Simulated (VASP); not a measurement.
Method: vdW-DF-cx, VASP's PBE PAW potentials (set 64) (plane waves; VASP).

VASP input:

INCAR:
```
# general
SYSTEM   = Mg3Sb2
PREC     = Accurate
ENCUT    = 520
LREAL    = .FALSE.   # projection in real space or not
LASPH    = .TRUE.   # aspherical one-centre terms

# electronic loop
EDIFF    = 1E-7
NELM     = 100   # most electronic steps
ALGO     = Normal   # blocked Davidson
LMAXMIX  = 4   # l cut-off of mixed one-centre charges

# smearing
ISMEAR   = 0   # Gaussian
SIGMA    = 0.05   # width (eV)

# functional
GGA      = CX
LUSE_VDW = .TRUE.
AGGAC    = 0.0

# ions
IBRION   = 2   # conjugate gradients
NSW      = 30   # most ionic steps
ISIF     = 4
EDIFFG   = -0.01   # ionic stop

# output
LWAVE    = .FALSE.
LCHARG   = .FALSE.
```

### KPOINTS
```
Automatic mesh
0
Gamma
6 6 3
0 0 0
```

### POSCAR
```
Mg3Sb2
1
    2.2634194886    -3.9203577116     0.0000000000
    2.2634194886     3.9203577116     0.0000000000
    0.0000000000     0.0000000000     7.1364404246
Mg Sb
3 2
Direct
  0.0000000000   0.0000000000   1.0000000000
  0.3333330000   0.6666670000   0.6334048649
  0.6666670000   0.3333330000   0.3665951351
  0.3333330000   0.6666670000   0.2243877124
  0.6666670000   0.3333330000   0.7756122876
```

POTCAR, in this order: Mg Sb (PBE.64 set). Program: vasp_std.

What VASP printed:

**OUTCAR**
```
 ion  position               nearest neighbor table
   1  0.000  0.000  0.000-   4 3.07   5 3.07   5 3.07   4 3.07   5 3.07   4 3.07
   2  0.333  0.667  0.633-   5 2.80   5 2.80   5 2.80   4 2.92   3 3.23   3 3.23   3 3.23
   3  0.667  0.333  0.367-   4 2.80   4 2.80   4 2.80   5 2.92   2 3.23   2 3.23   2 3.23
   4  0.333  0.667  0.224-   3 2.80   3 2.80   3 2.80   2 2.92   1 3.07   1 3.07   1 3.07
   5  0.667  0.333  0.776-   2 2.80   2 2.80   2 2.80   3 2.92   1 3.07   1 3.07   1 3.07
  LATTYP: Found a hexagonal cell.
 ALAT       =     4.5268391145
 C/A-ratio  =     1.5764731735
 Subroutine PRICEL returns:
 Original cell was already a primitive cell.
 Subroutine GETGRP returns: Found 12 space group operations
The static configuration has the point symmetry D_3d.
The dynamic configuration has the point symmetry D_3d.
 Subroutine INISYM returns: Found 12 space group operations
 Subroutine IBZKPT returns following result:
 Found     17 irreducible k-points:

 Following reciprocal coordinates:
            Coordinates               Weight
  0.000000  0.000000  0.000000      1.000000
  0.166667 -0.000000  0.000000      6.000000
  0.333333 -0.000000  0.000000      6.000000
  0.500000 -0.000000  0.000000      3.000000
  0.166667  0.166667  0.000000      6.000000
  0.333333  0.166667  0.000000     12.000000
  0.333333  0.333333  0.000000      2.000000
  0.000000  0.000000  0.333333      2.000000
  0.166667 -0.000000  0.333333      6.000000
 -0.000000  0.166667  0.333333      6.000000
  0.333333 -0.000000  0.333333      6.000000
 -0.000000  0.333333  0.333333      6.000000
  0.500000 -0.000000  0.333333      6.000000
  0.166667  0.166667  0.333333     12.000000
  0.333333  0.166667  0.333333     12.000000
 -0.166667  0.500000  0.333333     12.000000
  0.333333  0.333333  0.333333      4.000000
   k-points           NKPTS =     17   k-points in BZ     NKDIM =     17   number of bands    NBANDS=     12
   number of dos      NEDOS =    301   number of ions     NIONS =      5
   total plane-waves  NPLWV =  69984
...
```

OSZICAR:
```
       N       E                     dE             d eps       ncg     rms          rms(c)
DAV:   1     0.598155765777E+02    0.59816E+02   -0.53671E+03   408   0.102E+03
DAV:   2    -0.274114569140E+01   -0.62557E+02   -0.58134E+02   468   0.142E+02
DAV:   3    -0.756609607612E+01   -0.48250E+01   -0.43948E+01   544   0.399E+01
DAV:   4    -0.768477156791E+01   -0.11868E+00   -0.11831E+00   484   0.603E+00
DAV:   5    -0.768628142846E+01   -0.15099E-02   -0.15092E-02   496   0.921E-01    0.434E+00
DAV:   6    -0.720796950943E+01    0.47831E+00   -0.70084E-01   448   0.394E+00    0.270E+00
DAV:   7    -0.712466331787E+01    0.83306E-01   -0.48075E-01   496   0.342E+00    0.107E+00
DAV:   8    -0.712676823237E+01   -0.21049E-02   -0.18550E-02   460   0.965E-01    0.568E-02
DAV:   9    -0.712673603715E+01    0.32195E-04   -0.69892E-04   492   0.195E-01    0.311E-02
DAV:  10    -0.712677547154E+01   -0.39434E-04   -0.87753E-05   460   0.670E-02    0.165E-02
DAV:  11    -0.712678403837E+01   -0.85668E-05   -0.10849E-05   464   0.231E-02    0.417E-03
DAV:  12    -0.712678464594E+01   -0.60757E-06   -0.15162E-06   488   0.788E-03    0.151E-03
DAV:  13    -0.712678488457E+01   -0.23863E-06   -0.34948E-07   448   0.380E-03    0.265E-04
DAV:  14    -0.712678488866E+01   -0.40894E-08   -0.84174E-09   264   0.641E-04
   1 F= -.71267849E+01 E0= -.71267825E+01  d E =-.712678E+01
       N       E                     dE             d eps       ncg     rms          rms(c)
DAV:   1    -0.712720031466E+01   -0.41543E-03   -0.56861E-03   428   0.505E-01    0.132E-02
DAV:   2    -0.712721516024E+01   -0.14846E-04   -0.28011E-04   488   0.108E-01    0.557E-03
DAV:   3    -0.712721283077E+01    0.23295E-05   -0.10277E-05   484   0.225E-02    0.228E-03
DAV:   4    -0.712721288738E+01   -0.56607E-07   -0.18084E-06   500   0.859E-03    0.117E-03
DAV:   5    -0.712721278986E+01    0.97512E-07   -0.12270E-07   276   0.240E-03
   2 F= -.71272128E+01 E0= -.71272103E+01  d E =-.427901E-03
       N       E                     dE             d eps       ncg     rms          rms(c)
DAV:   1    -0.712759749353E+01   -0.38461E-03   -0.40273E-02   428   0.134E+00    0.350E-02
DAV:   2    -0.712770491853E+01   -0.10742E-03   -0.19857E-03   484   0.287E-01    0.149E-02
DAV:   3    -0.712769012315E+01    0.14795E-04   -0.72461E-05   484   0.598E-02    0.616E-03
DAV:   4    -0.712769098420E+01   -0.86105E-06   -0.12762E-05   480   0.228E-02    0.319E-03
DAV:   5    -0.712769079062E+01    0.19358E-06   -0.97610E-07   488   0.646E-03    0.763E-04
DAV:   6    -0.712769078304E+01    0.75754E-08   -0.69546E-08   260   0.184E-03
   3 F= -.71276908E+01 E0= -.71276881E+01  d E =-.905894E-03
       N       E                     dE             d eps       ncg     rms          rms(c)
DAV:   1    -0.712774962262E+01   -0.58832E-04   -0.58287E-04   424   0.153E-01    0.863E-03
DAV:   2    -0.712774813870E+01    0.14839E-05   -0.25283E-05   476   0.340E-02    0.479E-03
DAV:   3    -0.712774683321E+01    0.13055E-05   -0.31145E-06   496   0.104E-02    0.149E-03
DAV:   4    -0.712774678212E+01    0.51089E-07   -0.51809E-07   448   0.440E-03
   4 F= -.71277468E+01 E0= -.71277439E+01  d E =-.559991E-04
       N       E                     dE             d eps       ncg     rms          rms(c)
DAV:   1    -0.712776166983E+01   -0.14837E-04   -0.46033E-04   424   0.136E-01    0.775E-03
DAV:   2    -0.712776055643E+01    0.11134E-05   -0.19969E-05   488   0.302E-02    0.426E-03
DAV:   3    -0.712775955853E+01    0.99790E-06   -0.24413E-06   488   0.928E-03    0.132E-03
DAV:   4    -0.712775952229E+01    0.36239E-07   -0.41125E-07   448   0.393E-03
   5 F= -.71277595E+01 E0= -.71277565E+01  d E =-.687392E-04
```

OUTCAR:
```
------------------------ aborting loop because EDIFF is reached ----------------------------------------
  FORCE on cell =-STRESS in cart. coord.  units (eV):
  Direction    XX          YY          ZZ          XY          YZ          ZX
  --------------------------------------------------------------------------------------
  Total        1.1207552      1.1207553      1.1706271     -0.0000000      0.0000000      0.0000000
  in kB       14.1781304     14.1781318     14.8090352     -0.0000000      0.0000000      0.0000000
  external PRESSURE =      14.3884325 kB  Pullay stress =       0.0000000 kB
  volume of cell :      126.65
      direct lattice vectors                 reciprocal lattice vectors
     2.263327809 -3.920198944  0.000000000     0.220913647 -0.127544547 -0.000000000
     2.263327809  3.920198944  0.000000000     0.220913647  0.127544547  0.000000000
     0.000000000 -0.000000000  7.137018534    -0.000000000  0.000000000  0.140114530
 POSITION                                       TOTAL-FORCE (eV/Angst)
 -----------------------------------------------------------------------------------
      0.00000      0.00000      0.00000        -0.000000      0.000000     -0.000000
      2.26333      1.30674      4.51200        -0.000000      0.000000     -0.002343
      2.26333     -1.30674      2.62502        -0.000000     -0.000000      0.002343
      2.26333      1.30674      1.59035         0.000000      0.000000      0.002560
      2.26333     -1.30674      5.54667         0.000000     -0.000000     -0.002560
 -----------------------------------------------------------------------------------
    total drift:                               -0.000000     -0.000000      0.000000
  FREE ENERGIE OF THE ION-ELECTRON SYSTEM (eV)
  ---------------------------------------------------
  free  energy   TOTEN  =        -7.1277595223 eV

  energy  without entropy=       -7.1277535281  energy(sigma->0) =       -7.12775653

 reached required accuracy - stopping structural energy minimisation
```
(Selected blocks of OUTCAR.)

CONTCAR:
```
Mg3Sb2
   1.00000000000000
     2.2633278091866726   -3.9201989435616742    0.0000000000000000
     2.2633278091866726    3.9201989435616742    0.0000000000000000
     0.0000000000000000   -0.0000000000000000    7.1370185340991403
  Mg              Sb
     3     2
Direct
     0.0000000000000000    0.0000000000000000    0.0000000000000000
     0.3333330000000032    0.6666669999999968    0.6321963052762593
     0.6666669999999968    0.3333330000000032    0.3678036947237408
     0.3333330000000032    0.6666669999999968    0.2228308937518033
     0.6666669999999968    0.3333330000000032    0.7771691062481968
```

**OUTCAR**
```
 val. band max:        4.7681047044   @ k =   0.0000   0.0000   0.0000

 cond. band min:       4.9874082668   @ k =   0.3333   0.3333   0.0000


 Fermi energy:         4.8741282482

 k-point     1 :       0.0000    0.0000    0.0000
  band No.  band energies     occupation
      1      -5.7621      2.00000
      2      -4.4183      2.00000
      3      -0.3301      2.00000
      4       3.5762      2.00000
      5       3.5762      2.00000
      6       4.3132      2.00000
      7       4.3132      2.00000
      8       4.7681      1.99729
      9       6.0420      0.00000
     10       6.0544      0.00000
     11       7.8092      0.00000
     12       7.8092      0.00000

 k-point     2 :       0.1667   -0.0000    0.0000
  band No.  band energies     occupation
      1      -5.5650      2.00000
      2      -4.3072      2.00000
      3      -0.0863      2.00000
      4       2.1607      2.00000
      5       3.0368      2.00000
      6       3.1074      2.00000
      7       4.2732      2.00000
      8       4.4633      2.00000
      9       6.4376      0.00000
     10       7.0996      0.00000
     11       7.7254      0.00000
     12       8.1322      0.00000

 k-point     3 :       0.3333   -0.0000    0.0000
  band No.  band energies     occupation
      1      -5.0441      2.00000
      2      -4.1168      2.00000
      3       0.4661      2.00000
      4       0.7018      2.00000
      5       1.5453      2.00000
      6       2.5388      2.00000
      7       3.4354      2.00000
      8       3.9700      2.00000
      9       5.4721      0.00000
     10       6.9540      0.00000
     11       7.1738      0.00000
     12       7.7429      0.00000

 k-point     4 :       0.5000   -0.0000    0.0000
  band No.  band energies     occupation
      1      -4.6024      2.00000
      2      -4.1455      2.00000
      3      -0.0629      2.00000
      4       0.8783      2.00000
      5       1.3703      2.00000
      6       2.3249      2.00000
...
```

Unless said otherwise, spin-orbit coupling is left out, though it shifts the bands of the heavy elements here.

The compound is Mg3Sb2 in the a-la2o3 structure. This cell is one point of a volume scan, at 0.97 of the reference volume. Symmetry was kept, so distortions that lower it aren't found.
